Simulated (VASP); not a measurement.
# CrO2: structure and properties in VASP, part 3 of 12

What structure and properties does optB86b-vdW + U give CrO2, and how near are they to the measured ones? The start is a cell from a database of measured crystal structures.

VASP 6.6.1, plane waves and PAW; the level of theory is named at each step.

So far, gap on the k-mesh (eV): step 3 (magnetic order: antiferromagnetic within the cell) 0.326.

### Step 4. Magnetic order: antiferromagnetic, q = (0, 0, 1/2)

Level of this step: optB86b-vdW, DFT+U (Cr d 4 eV), spin-polarised from an antiferromagnetic start; plane waves and PAW (Cr_pv, O) (VASP).

System of this step: CrO2. The structure is tetragonal, space group P4_2/mnm (No. 136). Conventional cell: a = 4.421 Å, b = 4.421 Å, c = 2.917 Å, α = 90.00°, β = 90.00°, γ = 90.00°. Nearest to Cr lie 6 O at 1.88 to 1.92 Å. O has 3 Cr at 1.88 to 1.92 Å nearest. Farther neighbours and most contacts between anions are not listed.

Next, a pattern with opposite moments, which needs a doubled cell; q is given in the reciprocal vectors of the primitive cell.

INCAR

```
SYSTEM = CrO2
PREC = Accurate
ENCUT = 520
EDIFF = 1E-06
NELM = 100
ISMEAR = 0
SIGMA = 0.05
LREAL = .FALSE.
ALGO = Normal
GGA = MK
AGGAC = 0
LUSE_VDW = .TRUE.
PARAM1 = 0.1234
PARAM2 = 1
LASPH = .TRUE.
NBANDS = 66
ISPIN = 2
MAGMOM = 3 -3 3 -3 0 0 0 0 0 0 0 0
LDAU = .TRUE.
LDAUTYPE = 2
LDAUL = 2 -1
LDAUU = 4 0
LDAUJ = 0 0
LDAUPRINT = 1
LMAXMIX = 4
LORBIT = 11
LWAVE = .FALSE.
LCHARG = .FALSE.
KPAR = 8
ISIF = 2
```

POSCAR

```
CrO2
1.0
    4.4210000000      0.0000000000      0.0000000000
    0.0000000000      4.4210000000      0.0000000000
    0.0000000000      0.0000000000      5.8340000000
Cr O
4 8
Direct
    0.0000000000      0.0000000000      0.0000000000
    0.0000000000      0.0000000000      0.5000000000
    0.5000000000      0.5000000000      0.2500000000
    0.5000000000      0.5000000000      0.7500000000
    0.3010000000      0.3010000000      0.0000000000
    0.3010000000      0.3010000000      0.5000000000
    0.1990000000      0.8010000000      0.2500000000
    0.1990000000      0.8010000000      0.7500000000
    0.6990000000      0.6990000000      0.0000000000
    0.6990000000      0.6990000000      0.5000000000
    0.8010000000      0.1990000000      0.2500000000
    0.8010000000      0.1990000000      0.7500000000
```

KPOINTS

```
Automatic mesh
0
Gamma
5 5 4
0 0 0
```

PAW data sets: Cr_pv and O (PBE family, release 64).

Command:

```sh
$ mpirun -np 8 vasp_std
```

Output:

```text
[banner, memory and clock lines left out]
running    8 mpi-ranks, on    1 nodes
 distrk:  each k-point on    1 cores,    8 groups
 distr:  one band on    1 cores,    1 groups

 POSCAR found type information on POSCAR CrO
 POSCAR found :  2 types and      12 ions
 [... a notice as in an earlier step ...]

 [... a notice as in an earlier step ...]

 [... a notice as in an earlier step ...]

 LDA part: xc-table for (Slater+PW92), standard interpolation
 POSCAR, INCAR and KPOINTS ok, starting setup
 FFT: planning ... GRIDC
 FFT: planning ... GRID_SOFT
 FFT: planning ... GRID
 WAVECAR not read
 entering main loop
       N       E                     dE             d eps       ncg     rms          rms(c)
DAV:   1     0.136604945583E+04    0.13660E+04   -0.50873E+04  4752   0.165E+03
DAV:   2     0.606469728282E+02   -0.13054E+04   -0.11890E+04  5040   0.513E+02
DAV:   3    -0.875992603258E+02   -0.14825E+03   -0.14255E+03  5170   0.185E+02
DAV:   4    -0.924570410923E+02   -0.48578E+01   -0.48135E+01  5214   0.321E+01
DAV:   5    -0.925732814120E+02   -0.11624E+00   -0.11611E+00  6640   0.459E+00    0.596E+01
DAV:   6    -0.729915030154E+02    0.19582E+02   -0.15819E+02  5688   0.931E+01    0.473E+01
DAV:   7    -0.659803831808E+02    0.70111E+01   -0.59240E+01  5124   0.831E+01    0.256E+01
DAV:   8    -0.643023369499E+02    0.16780E+01   -0.84798E+00  5070   0.187E+01    0.119E+01
DAV:   9    -0.636651133246E+02    0.63722E+00   -0.21286E+00  6666   0.160E+01    0.576E+00
DAV:  10    -0.637718830465E+02   -0.10677E+00   -0.70509E-01  5568   0.685E+00    0.288E+00
DAV:  11    -0.638029426496E+02   -0.31060E-01   -0.70988E-02  5684   0.170E+00    0.175E+00
DAV:  12    -0.638123606141E+02   -0.94180E-02   -0.10991E-02  5810   0.711E-01    0.751E-01
DAV:  13    -0.638156316916E+02   -0.32711E-02   -0.21575E-03  5746   0.345E-01    0.339E-01
DAV:  14    -0.638160927255E+02   -0.46103E-03   -0.77838E-04  5416   0.153E-01    0.210E-01
DAV:  15    -0.638166142737E+02   -0.52155E-03   -0.35830E-04  6086   0.152E-01    0.102E-01
DAV:  16    -0.638168011827E+02   -0.18691E-03   -0.25872E-04  5520   0.139E-01    0.485E-02
DAV:  17    -0.638168156174E+02   -0.14435E-04   -0.94913E-05  5588   0.662E-02    0.328E-02
DAV:  18    -0.638168164238E+02   -0.80648E-06   -0.16155E-05  5516   0.203E-02    0.230E-02
DAV:  19    -0.638168163331E+02    0.90748E-07   -0.48915E-06  4776   0.168E-02
   1 F= -.63816816E+02 E0= -.63816815E+02  d E =-.177935E-05  mag=     0.0000
```

Elapsed: 2.2 min, on 8 MPI ranks of Intel Xeon 6975P-C (Granite Rapids), shared host; peak memory 5.7 GiB; 14 min of CPU time.

From OUTCAR (step 4):

```text
  LATTYP: Found a simple tetragonal cell.
 ALAT       =     4.4210000000
 C/A-ratio  =     1.3196109477

 Found     18 irreducible k-points:

   k-points           NKPTS =     18   k-points in BZ     NKDIM =     18   number of bands    NBANDS=     66

   dimension x,y,z NGX =    36 NGY =   36 NGZ =   48
   dimension x,y,z NGXF=    72 NGYF=   72 NGZF=   96

   ENCUT  =  520.0 eV  38.22 Ry    6.18 a.u.   8.22  8.22 10.85*2*pi/ulx,y,z

   NELECT =      96.0000    total number of electrons

atom =   1  type =  1  l = 2

 onsite density matrix

spin component  1

  0.6156  0.0000  0.2626  0.0000  0.0000
  0.0000  0.6707  0.0000  0.2746 -0.0000
  0.2626  0.0000  0.7526 -0.0000 -0.0000
  0.0000  0.2746 -0.0000  0.6707 -0.0000
  0.0000 -0.0000 -0.0000 -0.0000  0.3147

spin component  2

  0.2676 -0.0000 -0.1233 -0.0000 -0.0000
 -0.0000  0.2037  0.0000 -0.1098  0.0000
 -0.1233  0.0000  0.1383  0.0000 -0.0000
 -0.0000 -0.1098  0.0000  0.2037  0.0000
 -0.0000  0.0000 -0.0000  0.0000  0.1392

 occupancies and eigenvectors

  o =  0.0637  v =  0.0000  0.0000  0.0000  0.0000  0.0000  0.5176 -0.0000  0.8556  0.0000  0.0000      0.0000  0.0000  0.0000  0.0000  0.0000  0.0000  0.0000  0.0000  0.0000  0.0000
  o =  0.0939  v =  0.0000  0.0000  0.0000  0.0000  0.0000  0.0000 -0.7071  0.0000 -0.7071 -0.0000      0.0000  0.0000  0.0000  0.0000  0.0000  0.0000  0.0000  0.0000  0.0000  0.0000
  o =  0.1392  v =  0.0000  0.0000  0.0000  0.0000  0.0000  0.0000  0.0000  0.0000  0.0000 -1.0000      0.0000  0.0000  0.0000  0.0000  0.0000  0.0000  0.0000  0.0000  0.0000  0.0000
  o =  0.3134  v =  0.0000  0.0000  0.0000  0.0000  0.0000  0.0000  0.7071  0.0000 -0.7071  0.0000      0.0000  0.0000  0.0000  0.0000  0.0000  0.0000  0.0000  0.0000  0.0000  0.0000
  o =  0.3147  v =  0.0000  0.0000 -0.0000 -0.0000 -1.0000  0.0000  0.0000  0.0000  0.0000  0.0000      0.0000  0.0000  0.0000  0.0000  0.0000  0.0000  0.0000  0.0000  0.0000  0.0000
  o =  0.3422  v =  0.0000  0.0000  0.0000  0.0000  0.0000 -0.8556  0.0000  0.5176  0.0000 -0.0000      0.0000  0.0000  0.0000  0.0000  0.0000  0.0000  0.0000  0.0000  0.0000  0.0000
  o =  0.3961  v =  0.0000  0.7071  0.0000 -0.7071  0.0000  0.0000  0.0000  0.0000  0.0000  0.0000      0.0000  0.0000  0.0000  0.0000  0.0000  0.0000  0.0000  0.0000  0.0000  0.0000
  o =  0.4126  v = -0.7913  0.0000  0.6114  0.0000 -0.0000  0.0000  0.0000  0.0000  0.0000  0.0000      0.0000  0.0000  0.0000  0.0000  0.0000  0.0000  0.0000  0.0000  0.0000  0.0000
  o =  0.9453  v =  0.0000  0.7071 -0.0000  0.7071  0.0000  0.0000  0.0000  0.0000  0.0000  0.0000      0.0000  0.0000  0.0000  0.0000  0.0000  0.0000  0.0000  0.0000  0.0000  0.0000
  o =  0.9555  v = -0.6114 -0.0000 -0.7913 -0.0000  0.0000  0.0000  0.0000  0.0000  0.0000  0.0000      0.0000  0.0000  0.0000  0.0000  0.0000  0.0000  0.0000  0.0000  0.0000  0.0000

atom =   2  type =  1  l = 2

 onsite density matrix

spin component  1

  0.2676  0.0000 -0.1233 -0.0000 -0.0000
  0.0000  0.2037  0.0000 -0.1098  0.0000
 -0.1233  0.0000  0.1383  0.0000  0.0000
 -0.0000 -0.1098  0.0000  0.2037  0.0000
 -0.0000  0.0000  0.0000  0.0000  0.1392

spin component  2

  0.6156  0.0000  0.2626  0.0000 -0.0000
  0.0000  0.6707  0.0000  0.2746 -0.0000
  0.2626  0.0000  0.7526 -0.0000  0.0000
  0.0000  0.2746 -0.0000  0.6707 -0.0000
 -0.0000 -0.0000  0.0000 -0.0000  0.3147

 occupancies and eigenvectors

  o =  0.0637  v =  0.5176 -0.0000  0.8556  0.0000 -0.0000  0.0000  0.0000  0.0000  0.0000  0.0000      0.0000  0.0000  0.0000  0.0000  0.0000  0.0000  0.0000  0.0000  0.0000  0.0000
  o =  0.0939  v = -0.0000 -0.7071  0.0000 -0.7071 -0.0000  0.0000  0.0000  0.0000  0.0000  0.0000      0.0000  0.0000  0.0000  0.0000  0.0000  0.0000  0.0000  0.0000  0.0000  0.0000
  o =  0.1392  v = -0.0000  0.0000 -0.0000  0.0000 -1.0000  0.0000  0.0000  0.0000  0.0000  0.0000      0.0000  0.0000  0.0000  0.0000  0.0000  0.0000  0.0000  0.0000  0.0000  0.0000
  o =  0.3134  v =  0.0000 -0.7071 -0.0000  0.7071  0.0000  0.0000  0.0000  0.0000  0.0000  0.0000      0.0000  0.0000  0.0000  0.0000  0.0000  0.0000  0.0000  0.0000  0.0000  0.0000
  o =  0.3147  v =  0.0000  0.0000  0.0000  0.0000  0.0000  0.0000  0.0000 -0.0000 -0.0000  1.0000      0.0000  0.0000  0.0000  0.0000  0.0000  0.0000  0.0000  0.0000  0.0000  0.0000
  o =  0.3422  v =  0.8556  0.0000 -0.5176 -0.0000 -0.0000  0.0000  0.0000  0.0000  0.0000  0.0000      0.0000  0.0000  0.0000  0.0000  0.0000  0.0000  0.0000  0.0000  0.0000  0.0000
  o =  0.3961  v =  0.0000  0.0000  0.0000  0.0000  0.0000  0.0000  0.7071  0.0000 -0.7071 -0.0000      0.0000  0.0000  0.0000  0.0000  0.0000  0.0000  0.0000  0.0000  0.0000  0.0000
  o =  0.4126  v =  0.0000  0.0000  0.0000  0.0000  0.0000 -0.7913  0.0000  0.6114  0.0000  0.0000      0.0000  0.0000  0.0000  0.0000  0.0000  0.0000  0.0000  0.0000  0.0000  0.0000
  o =  0.9453  v =  0.0000  0.0000  0.0000  0.0000  0.0000  0.0000 -0.7071  0.0000 -0.7071  0.0000      0.0000  0.0000  0.0000  0.0000  0.0000  0.0000  0.0000  0.0000  0.0000  0.0000
  o =  0.9555  v =  0.0000  0.0000  0.0000  0.0000  0.0000 -0.6114 -0.0000 -0.7913 -0.0000 -0.0000      0.0000  0.0000  0.0000  0.0000  0.0000  0.0000  0.0000  0.0000  0.0000  0.0000

atom =   3  type =  1  l = 2

 onsite density matrix

spin component  1

  0.6156 -0.0000 -0.2626 -0.0000  0.0000
[...]
o =  0.3961  v =  0.0000  0.0000  0.0000  0.0000  0.0000  0.0000 -0.7071  0.0000 -0.7071 -0.0000      0.0000  0.0000  0.0000  0.0000  0.0000  0.0000  0.0000  0.0000  0.0000  0.0000
  o =  0.4126  v =  0.0000  0.0000  0.0000  0.0000  0.0000 -0.7913  0.0000 -0.6114 -0.0000  0.0000      0.0000  0.0000  0.0000  0.0000  0.0000  0.0000  0.0000  0.0000  0.0000  0.0000
  o =  0.9453  v =  0.0000  0.0000  0.0000  0.0000  0.0000  0.0000  0.7071  0.0000 -0.7071  0.0000      0.0000  0.0000  0.0000  0.0000  0.0000  0.0000  0.0000  0.0000  0.0000  0.0000
  o =  0.9555  v =  0.0000  0.0000  0.0000  0.0000  0.0000 -0.6114  0.0000  0.7913  0.0000 -0.0000      0.0000  0.0000  0.0000  0.0000  0.0000  0.0000  0.0000  0.0000  0.0000  0.0000

 E-fermi :   5.0725

 spin component 1
 k-point     1 :       0.0000    0.0000    0.0000
  band No.  band energies     occupation
    ...
     44       4.2358      1.00000
     45       4.2358      1.00000
     46       4.4412      1.00000
     47       4.4412      1.00000
     48       4.9518      0.99968
     49       5.3013      0.00000
     50       6.3368      0.00000
     51       7.0674      0.00000
     52       7.5103      0.00000
     53       7.6937      0.00000
    ...

 k-point     2 :       0.2000    0.0000    0.0000
  band No.  band energies     occupation
    ...
     44       3.7608      1.00000
     45       4.1571      1.00000
     46       4.2683      1.00000
     47       4.5107      1.00000
     48       4.7839      1.00000
     49       5.5675      0.00000
     50       6.2333      0.00000
     51       7.4354      0.00000
     52       7.4811      0.00000
     53       7.7140      0.00000
    ...

 k-point     3 :       0.4000    0.0000    0.0000
  band No.  band energies     occupation
    ...
     44       3.5369      1.00000
     45       4.0155      1.00000
     46       4.1449      1.00000
     47       4.3042      1.00000
     48       4.3506      1.00000
     49       5.8381      0.00000
     50       6.0371      0.00000
     51       7.4981      0.00000
     52       7.5264      0.00000
     53       7.7245      0.00000
    ...

 k-point     4 :       0.2000    0.2000    0.0000
  band No.  band energies     occupation
    ...
     44       3.6268      1.00000
     45       3.8175      1.00000
     46       4.0377      1.00000
     47       4.5994      1.00000
     48       4.6397      1.00000
     49       5.7760      0.00000
     50       6.1804      0.00000
     51       7.4590      0.00000
     52       7.5404      0.00000
     53       7.6091      0.00000
    ...

Total vdW correction in eV:     17.1640280

  Total        3.0801845      3.0801845      6.7785766     -0.0000000      0.0000000      0.0000000
  in kB       43.2792639     43.2792639     95.2448800     -0.0000000      0.0000000      0.0000000
  external PRESSURE =      60.6011359 kB  Pullay stress =       0.0000000 kB

  energy-cutoff  :      520.00
  volume of cell :      114.03
      direct lattice vectors                 reciprocal lattice vectors
     4.421000000  0.000000000  0.000000000     0.226193169  0.000000000  0.000000000
     0.000000000  4.421000000  0.000000000     0.000000000  0.226193169  0.000000000
     0.000000000  0.000000000  5.834000000     0.000000000  0.000000000  0.171408982

 POSITION                                       TOTAL-FORCE (eV/Angst)
 -----------------------------------------------------------------------------------
      0.00000      0.00000      0.00000        -0.000000      0.000000      0.272351
      0.00000      0.00000      2.91700        -0.000000      0.000000      0.272351
      2.21050      2.21050      1.45850        -0.000000      0.000000     -0.272351
      2.21050      2.21050      4.37550        -0.000000      0.000000     -0.272351
      1.33072      1.33072      0.00000        -0.310762     -0.310762     -0.038366
      1.33072      1.33072      2.91700        -0.310762     -0.310762     -0.038366
      0.87978      3.54122      1.45850         0.310762     -0.310762      0.038366
      0.87978      3.54122      4.37550         0.310762     -0.310762      0.038366
      3.09028      3.09028      0.00000         0.310762      0.310762     -0.038366
      3.09028      3.09028      2.91700         0.310762      0.310762     -0.038366
      3.54122      0.87978      1.45850        -0.310762      0.310762      0.038366
      3.54122      0.87978      4.37550        -0.310762      0.310762      0.038366
 -----------------------------------------------------------------------------------
    total drift:                               -0.000000     -0.000000     -0.000000

  FREE ENERGIE OF THE ION-ELECTRON SYSTEM (eV)
  ---------------------------------------------------
  free  energy   TOTEN  =       -63.8168163331 eV

  energy  without entropy=      -63.8168145537  energy(sigma->0) =      -63.81681544

Total vdW correction in eV:     17.1640296

 total charge
# of ion       s       p       d       tot
------------------------------------------
    1        0.367   6.480   3.941  10.787
    2        0.367   6.480   3.941  10.787
    3        0.367   6.480   3.941  10.787
    4        0.367   6.480   3.941  10.787
    5        1.565   3.485   0.000   5.050
    6        1.565   3.485   0.000   5.050
    7        1.565   3.485   0.000   5.050
    8        1.565   3.485   0.000   5.050
    9        1.565   3.485   0.000   5.050
   10        1.565   3.485   0.000   5.050
   11        1.565   3.485   0.000   5.050
   12        1.565   3.485   0.000   5.050
--------------------------------------------------
tot         13.984  53.802  15.762  83.548

 magnetization (x)
# of ion       s       p       d       tot
------------------------------------------
    1        0.004   0.021   2.069   2.094
    2       -0.004  -0.021  -2.069  -2.094
    3        0.004   0.021   2.069   2.094
    4       -0.004  -0.021  -2.069  -2.094
    5       -0.002  -0.062   0.000  -0.064
    6        0.002   0.062   0.000   0.064
    7       -0.002  -0.062   0.000  -0.064
    8        0.002   0.062   0.000   0.064
    9       -0.002  -0.062   0.000  -0.064
   10        0.002   0.062   0.000   0.064
   11       -0.002  -0.062   0.000  -0.064
   12        0.002   0.062   0.000   0.064
--------------------------------------------------
tot          0.000   0.000   0.000   0.000

[... 2 parts as in an earlier step ...]

[... 6 further parts left out ...]
```

Numbers from this step:

- electronic steps: 19
- electrons: 96
- bands: 66
- irreducible k points: 18
- symmetry operations: 8
- free energy (TOTEN): -63.8168 eV
- Fermi energy: 5.072 eV
- pressure: 6.060 GPa
- valence top at k: 0, 0, 0
- conduction bottom at k: 0, 0, 0.5
- least direct gap at k: 0, 0, 0.5
- gap on the k-mesh: 0.2452 eV
- least direct gap on the k-mesh: 0.2806 eV

Spin moment in the PAW sphere by atom:

| atom | spin moment in the PAW sphere (μB) |
| --- | --- |
| Cr1 | 2.09 |
| Cr2 | -2.09 |
| Cr3 | 2.09 |
| Cr4 | -2.09 |
| O5 | -0.06 |
| O6 | 0.06 |
| O7 | -0.06 |
| O8 | 0.06 |
| O9 | -0.06 |
| O10 | 0.06 |
| O11 | -0.06 |
| O12 | 0.06 |

Force by atom:

```csv
atom,x (eV/Å),y (eV/Å),z (eV/Å),size
Cr1,0.000,0.000,0.272,0.272
Cr2,0.000,0.000,0.272,0.272
Cr3,0.000,0.000,-0.272,0.272
Cr4,0.000,0.000,-0.272,0.272
O5,-0.311,-0.311,-0.038,0.441
O6,-0.311,-0.311,-0.038,0.441
O7,0.311,-0.311,0.038,0.441
O8,0.311,-0.311,0.038,0.441
O9,0.311,0.311,-0.038,0.441
O10,0.311,0.311,-0.038,0.441
O11,-0.311,0.311,0.038,0.441
O12,-0.311,0.311,0.038,0.441
```

The energy lies +40.3 meV an atom from the first pattern. The run ends antiferromagnetic with a largest moment of 2.09 μB, and the mesh shows a gap of 0.25 eV.

(Part 3 of 12 ends here.)

[Lines on the potential files, build, host, timing and source positions are cut from VASP's logs without a mark.]

[Logs are printed without paths, hosts, clocks, repeated set-up lines and the standing remarks that a program may print on its own settings, such as how far it seeks lower states.]

[Hosts, paths, dates, database ids (printed as entryN), source tags and the programs' standing remarks are cut or masked in the printed files.]

[A measured line is paired with the nearest computed mode of its activity, which favours agreement.]

[In band tables of VASP the shares of atoms and orbitals are scaled to a sum of 1 inside the atoms' spheres.]
